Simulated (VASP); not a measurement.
Input for VASP

### INCAR
```
ALGO=Normal
EDIFF=1E-7
ENCUT=520
ISIF=2
ISMEAR=0
LASPH=.TRUE.
LCHARG=.FALSE.
LMIXTAU=.TRUE.
LREAL=.FALSE.
LWAVE=.FALSE.
METAGGA=R2SCAN
NELM=100
PREC=Accurate
SIGMA=0.05
SYSTEM=AlP
```

POSCAR:
```
AlP
1
    0.0000000000     2.6801202607     2.6801202607
    2.6801202607     0.0000000000     2.6801202607
    2.6801202607     2.6801202607     0.0000000000
Al P
1 1
Direct
  0.0000000000   0.0000000000   0.0000000000
  0.2500000000   0.2500000000   0.2500000000
```

### KPOINTS
```
Automatic mesh
0
Gamma
8 8 8
0 0 0
```

POTCAR, in this order: Al P (PBE.64 set). Program: vasp_std.

**Question.** Translate this r2SCAN calculation to the unnamed code.

**Answer.** One equivalent input (not run):
Unnamed-code input:
```yaml
crystal:
  lattice:
    - [0.0000000, 2.6801203, 2.6801203]
    - [2.6801203, 0.0000000, 2.6801203]
    - [2.6801203, 2.6801203, 0.0000000]
  atoms:
    - { symbol: Al, position: [0.0000000, 0.0000000, 0.0000000] }
    - { symbol: P, position: [0.2500000, 0.2500000, 0.2500000] }
kpoints:
  mp_grid: { grid: [8, 8, 8] }
hamiltonian:
  xc: r2scan
  pseudopotentials: { kind: paw }
scf:
  occupations: { method: gaussian, width: 0.05 }
  max_iter: 100
output: { forces: true, stress: true, eigenvalues: true }
```
What does not carry over: each code has its own PAW files, so the cut-off isn't converted (ENCUT is set for VASP's; basis.ecutwfc is left out, and the unnamed code then takes the one that its files recommend); the unnamed code stops its SCF on the density residual and VASP on the energy change (EDIFF).

The compound is AlP in the zinc blende structure. This cell is one point of a volume scan, at 0.94 of the reference volume.
